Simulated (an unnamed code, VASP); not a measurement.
# GaAs in two plane-wave programs, part 2 of 2

Aim: how closely do two programs agree when they are given the same cell, functional and k mesh? The cell is taken from a series of runs on this material, whose earlier steps may have relaxed, scaled, displaced or heated it; both programs get it as it stands.

VASP 6.6.1 and the unnamed code.

So far: The starting structure; VASP: relaxation of cell and atoms, r2SCAN.

### Step 3. The unnamed code: relaxation of cell and atoms, r2SCAN

Level of this step: the unnamed code beside VASP: Kohn-Sham DFT, plane waves, r2SCAN (unnamed code).

The unnamed code runs on its PAW soft_1 files.

The same cell, functional, mesh and smearing now go to the unnamed code.

input.yaml

```yaml
crystal:
  lattice:
    - [4.0, 0.0, 0.0]
    - [-2.0, 3.46410162, 0.0]
    - [0.0, 0.0, 13.06394529]
  atoms:
    - { symbol: As, position: [0.66666667, 0.33333333, 0.1875] }
    - { symbol: As, position: [0.0, 0.0, 0.4375] }
    - { symbol: As, position: [0.33333333, 0.66666667, 0.6875] }
    - { symbol: As, position: [0.0, 0.0, 0.9375] }
    - { symbol: Ga, position: [0.66666667, 0.33333333, 0.0] }
    - { symbol: Ga, position: [0.0, 0.0, 0.25] }
    - { symbol: Ga, position: [0.33333333, 0.66666667, 0.5] }
    - { symbol: Ga, position: [0.0, 0.0, 0.75] }
kpoints:
  mp_grid: { grid: [10, 10, 3] }
scf:
  occupations: { method: fermi_dirac, width: 0.02 }
hamiltonian:
  xc: r2scan
  pseudopotentials: { kind: paw, paw: { folder: soft_1 } }
basis:
  ecutwfc: 600
output:
  forces: true
  stress: true
relax:
  f_tol: 0.005
  max_steps: 70
  cell: { stress_tol: 0.02, p_target: 0 }
```

On the command line:

```console
$ dft run input.yaml --threads 4 --pin off --max-ram 10240MiB --backend cpu --events-out ev --progress --plain --runs-dir out
```

Numbers of over 12 decimals in the logs are rounded to 6 here.

The log of the run:

```text
Engine: dft, aarch64-unknown-linux-gnu
Pseudopotentials: kind: paw
Pseudopotential: As, paw, valence charge 15, recommended cutoff 500 eV (meta_gga), soft_1/As.paw
Pseudopotential: Ga, paw, valence charge 13, recommended cutoff 500 eV (meta_gga), soft_1/Ga.paw
Functional definition: r2SCAN
  parameter k0 = 0.174
  parameter k1 = 0.065
  parameter a1 = 4.9479
  exchange = r2scan_x(k0 = k0, k1 = k1, a1 = a1)
  correlation = r2scan_c
Crystal: 8 atoms, lattice volume = 181.019 Å³
Basis set: ecut = 600 eV, 5987 PW (Γ), exchange–correlation on 128×128×432 points (64 copies of the dense FFT grid, shifted against one another)
Bands: 68, of which v1, the nominal top of the filled ones, is band 56 counted from 1 (55 counted from 0)
Symmetry: 12 space group operations
Space group: P63mc (ITA 186), of the structure as read, at distance tolerance 5.7e-5 Å
k-points: 28 of 300 (time reversal used)
Non-local potential: As, projectors of the file, l = 0: 2, l = 1: 2, l = 2: 3, l = 3: 1
Non-local potential: Ga, projectors of the file, l = 0: 2, l = 1: 2, l = 2: 3, l = 3: 1
PAW form: soft (Blöchl's): semilocal exchange-correlation on the pseudo side does not see the compensation charge
PAW frozen core: As, regenerated for the run's functional (the file was generated under x = pbe(κ = 0.804, μ = 0.219515), c = pbe(β = 0.066725))
PAW frozen core: Ga, regenerated for the run's functional (the file was generated under x = pbe(κ = 0.804, μ = 0.219515), c = pbe(β = 0.066725))
PAW one-centre angular grid: As, 590 points (default); XC on 160 Gauss nodes
PAW one-centre angular grid: Ga, 590 points (default); XC on 160 Gauss nodes
Initial density: superposition of atomic densities (chi_scale 0.1, normalization cell, long waves kept (reshape's long-wave potential 0.00 eV rms))
Initial wavefunctions: pseudopotential atomic-orbital guess
Functional: x = r2scan, c = r2scan; τ floored in thin density (d = 2e-4 eV/Å³)
iter 1 solved again at ethr=2.01e-3 eV; its pass at ethr=3.10e-3 eV (dr2=2.26e0 eV) is discarded
SCF iter   1: F=—  HF=-34623.044453 eV  |F-HF|=—  |Δ(HF+E_count)|=         —  Δρ=4.92e-2  dr2=2.28e0  dr2_τ=2.24e-2  ethr=2.01e-3  ⟨swp⟩=1.0  Hψ=8784  notcnv=0
preconditioner: auto → Resta (q_TF=auto, 2.518 Å⁻¹)  ε∞=3.2  [insulator: Δε(μ)=0.846 eV  Ē_g=15.710 eV  σ=0.020 eV  W_gap=1.00  n_scr=52 (ndim 8)  ℏωp=23.4 eV  f_vac=0.008  D(μ)=0.00/eV (n_scr^D=0)  ε∞_Penn≈3.2]
SCF iter   2: F=—  HF=-34623.067177 eV  |F-HF|=—  |Δ(HF+E_count)|=   2.27e-2  Δρ=2.67e-2  dr2=7.79e-1  dr2_τ=3.51e-3  ethr=2.01e-3  ⟨swp⟩=2.0  Hψ=2240  notcnv=0
SCF iter   3: F=—  HF=-34623.111463 eV  |F-HF|=—  |Δ(HF+E_count)|=   4.43e-2  Δρ=5.96e-3  dr2=6.06e-2  dr2_τ=8.36e-4  ethr=6.96e-4  ⟨swp⟩=2.8  Hψ=3367  notcnv=0
SCF iter   4: F=—  HF=-34623.048385 eV  |F-HF|=—  |Δ(HF+E_count)|=   6.31e-2  Δρ=2.41e-3  dr2=9.19e-3  dr2_τ=6.87e-5  ethr=5.41e-5  ⟨swp⟩=3.4  Hψ=3593  notcnv=0
SCF iter   5: F=—  HF=-34623.052899 eV  |F-HF|=—  |Δ(HF+E_count)|=   4.51e-3  Δρ=5.06e-4  dr2=4.48e-4  dr2_τ=1.96e-5  ethr=8.21e-6  ⟨swp⟩=2.0  Hψ=3812  notcnv=0  defer=7
SCF iter   6: F=—  HF=-34623.052363 eV  |F-HF|=—  |Δ(HF+E_count)|=   5.36e-4  Δρ=2.31e-4  dr2=5.94e-5  dr2_τ=1.39e-6  ethr=4.00e-7  ⟨swp⟩=2.0  Hψ=3465  notcnv=0  defer=7
SCF iter   7: F=—  HF=-34623.052457 eV  |F-HF|=—  |Δ(HF+E_count)|=   9.38e-5  Δρ=7.96e-5  dr2=9.32e-6  dr2_τ=1.19e-7  ethr=5.30e-8  ⟨swp⟩=2.0  Hψ=2905  notcnv=0  defer=7
SCF iter   8: F=—  HF=-34623.052468 eV  |F-HF|=—  |Δ(HF+E_count)|=   1.09e-5  Δρ=1.25e-5  dr2=3.09e-7  dr2_τ=4.57e-9  ethr=8.32e-9  ⟨swp⟩=2.0  Hψ=2905  notcnv=0  defer=7
SCF iter   9: F=-34623.052468 eV  HF=-34623.052468 eV  |F-HF|=8.97e-9  |Δ(HF+E_count)|=   2.25e-7  Δρ=3.64e-6  dr2=1.80e-8  dr2_τ=2.39e-10  ethr=8.93e-11  ⟨swp⟩=4.0  Hψ=6720  notcnv=0
SCF 1 converged in 9 iterations: F = -34623.052468 eV  dr2 = 1.80e-8
  greatest PAW one-centre occupation: 0.999 electrons in one spin orbital (limit 2), on the As atom at site 2 (counted from 0), in its partial waves of l = 2
relax step   1: F+E_penalty+E_count = -34623.05246826 eV  Δ(F+E_penalty+E_count) = +0.000e0 eV  max|allowed force component| = 7.987e-2 eV/Å  Δτ_max = 0.0000 Å  P = +0.322 GPa  Ω = 181.019 Å³  (9 SCF iters, dr2 threshold 1.00e-7 eV, accepted)
[...]
relax step   2: F+E_penalty+E_count = -34623.05477392 eV  Δ(F+E_penalty+E_count) = -2.306e-3 eV  max|allowed force component| = 4.501e-2 eV/Å  Δτ_max = 0.0106 Å  P = +0.018 GPa  Ω = 181.752 Å³  energy of the carried Pulay correction = -3.848e-5 eV  (6 SCF iters, dr2 threshold 8.00e-7 eV, accepted)
[...]
relax step   3: F+E_penalty+E_count = -34623.05555328 eV  Δ(F+E_penalty+E_count) = -7.794e-4 eV  max|allowed force component| = 1.037e-2 eV/Å  Δτ_max = 0.0035 Å  P = +0.015 GPa  Ω = 181.768 Å³  energy of the carried Pulay correction = -3.934e-5 eV  (5 SCF iters, dr2 threshold 1.27e-7 eV, accepted)
[...]
relax step   4: F+E_penalty+E_count = -34623.05556922 eV  Δ(F+E_penalty+E_count) = -1.594e-5 eV  max|allowed force component| = 1.431e-3 eV/Å  Δτ_max = 0.0007 Å  P = +0.000 GPa  Ω = 181.808 Å³  energy of the carried Pulay correction = -4.141e-5 eV  (5 SCF iters, dr2 threshold 6.72e-9 eV, accepted)
[...]
relax step   5: F+E_penalty+E_count = -34623.05561553 eV  Δ(F+E_penalty+E_count) = -4.631e-5 eV  max|allowed force component| = 1.422e-3 eV/Å  Δτ_max = 0.0000 Å  P = +0.000 GPa  Ω = 181.808 Å³  stress off target by 4.32e-3 GPa  SCF on the basis re-selected at this cell (its energy is not comparable with the rows above)  (6 SCF iters)
basis re-selected at this cell: Δ(F+E_penalty+E_count) = -4.631e-5 eV, ΔP = +0.000 GPa vs the last step (what re-selecting the basis moved, of the pressure what is left beyond the Pulay correction that the steps carried, after the strain that the cell walked since its last selection, with what the two solves' SCF thresholds leave and, on support functions, any second-order correction that the steps lacked; it is no m [...]
SCF converged after 6 iterations
Free energy (F): -34623.055616 eV
Harris-Foulkes:  -34623.055616 eV  (|F-HF|=0.00e0)
Internal energy: -34623.055616 eV  (E = F + TS)
E sigma→0 (E₀):  -34623.055616 eV
Fermi energy:    8.139708 eV
--- Per-component energies (eV) ---
  E_band       = -1361.839962
  E_kinetic    = 834.960466
  E_local      = -14694.335907  (includes V_loc(G=0)·N_el)
  E_nonlocal   = -1935.796972
  E_hartree    = 8566.155586
  E_xc         = -494.137946
  E_vxc        = -543.583422  (∫ρ·V_xc dr)
  E_paw        = -16125.698265  (= ΣΔE_a)
  E_vpaw       = -2183.882539  (= ΣTr[D̂ρ^β])
  E_aug_tail   = -0.000002  (compensation charges beyond the density's cutoff)
  E_vtau       = 28.487178  (kinetic-family band-sum trace: ∫τ·v_τ [+ j·A + Jᵃ·Aᵃ] dr)
  E_ewald      = -10765.760738
  E_core_change = -8.441838  (= ΣΔE_core)
  E_smearing   = -0.000000  (= −TS)
  E_closure    = 0.000000  (closes the sum)
  Σ components = -34623.055616   (vs F -34623.055616, Δ=0.00e0)
--- Forces (eV/Å), atoms counted from 1 ---
  atom   1  As     0.00000000    -0.00000000    -0.00109248
  atom   2  As     0.00000000    -0.00000000    -0.00097522
  atom   3  As     0.00000000     0.00000000    -0.00109248
  atom   4  As    -0.00000000     0.00000000    -0.00097522
  atom   5  Ga     0.00000000     0.00000000     0.00142245
  atom   6  Ga    -0.00000000    -0.00000000     0.00064586
  atom   7  Ga    -0.00000000    -0.00000000     0.00142245
  atom   8  Ga    -0.00000000     0.00000000     0.00064586
  max |Σ_I F_I| component: 1.23e-6 eV/Å
--- Stress (GPa, compression-positive) ---
        0.002843       0.000000       0.000000
        0.000000       0.002843       0.000000
        0.000000      -0.000000      -0.004317
  P = ⅓ Tr σ = 0.0005 GPa (0.005 kbar)
--- Relaxed structure (4 steps of the walk, 4 accepted, 1 SCFs on fresh bases) ---
  F+E_penalty+E_count = -34623.05561553 eV   max|allowed force component| = 1.422e-3 eV/Å   (the final SCF, on the basis selected at the relaxed cell)
  cell:  # Å, volume = 181.8079 Å³
    - [3.998994, 0.0, 0.0]
    - [-1.999497, 3.463230, 0]
    - [0, 0, 13.127460]
  atoms:
    - { symbol: As, position: [0.666667, 0.333333, 0.187734] }
    - { symbol: As, position: [0, 0, 0.436988] }
    - { symbol: As, position: [0.333333, 0.666667, 0.687734] }
    - { symbol: As, position: [0, 0, 0.936988] }
    - { symbol: Ga, position: [0.666667, 0.333333, -0.00011673] }
    - { symbol: Ga, position: [0, 0, 0.250394] }
    - { symbol: Ga, position: [0.333333, 0.666667, 0.499883] }
    - { symbol: Ga, position: [0, 0, 0.750394] }
```

Together with a second run for the bands and any earlier pass of the relaxation (not shown), it took 2.1 min on 4 threads of Arm Neoverse V2, shared host.

The column dr2 measures how far the density is from self-consistency, as an energy; F and HF (Harris–Foulkes) agree once it is small.

### Step 4. Side by side

Known differences besides the potentials themselves: VASP keeps PBE cores, the unnamed code makes them for the functional; the data sets hold 112 valence electrons in the unnamed code (on its PAW soft_1 files) and 72 in VASP; the cutoff is 600 eV in the unnamed code and 550 eV in VASP; the unnamed code adds a Pulay correction to the stress that steers its cell, VASP none. Total energies have different zeros and are not compared.

Compared:

| quantity | unnamed code | VASP | difference |
| --- | --- | --- | --- |
| volume (Å³) | 181.81 | 182.17 | -0.20 % |
| edge a after relaxation, in the typed setting (Å) | 3.999 | 4.002 | -0.06 % |
| edge c after relaxation, in the typed setting (Å) | 13.127 | 13.137 | -0.07 % |

### Step 5. Summary of results

```
difference in volume (relaxation of cell and atoms, r2SCAN) : -0.20 %
```

What this shows: The difference in volume is -0.20 % (relaxation of cell and atoms, r2SCAN), within the 1.2 % picked in this series as the mark of a large difference, as far as the stopping tolerances let one tell. The data sets hold unlike numbers of valence electrons (112 in the unnamed code and 72 in VASP), so part of the differences may come from the potentials. How closely two codes agree says nothing of how well the functional describes the real material.

[Lines on the potential files, build, host, timing and source positions are cut from VASP's logs without a mark.]

[Logs are printed without paths, hosts, clocks, repeated set-up lines and the standing remarks that a program may print on its own settings, such as how far it seeks lower states.]

[Hosts, paths, dates, database ids (printed as entryN), source tags and the programs' standing remarks are cut or masked in the printed files.]

[VASP runs that did not converge can be left out without a line of their own.]
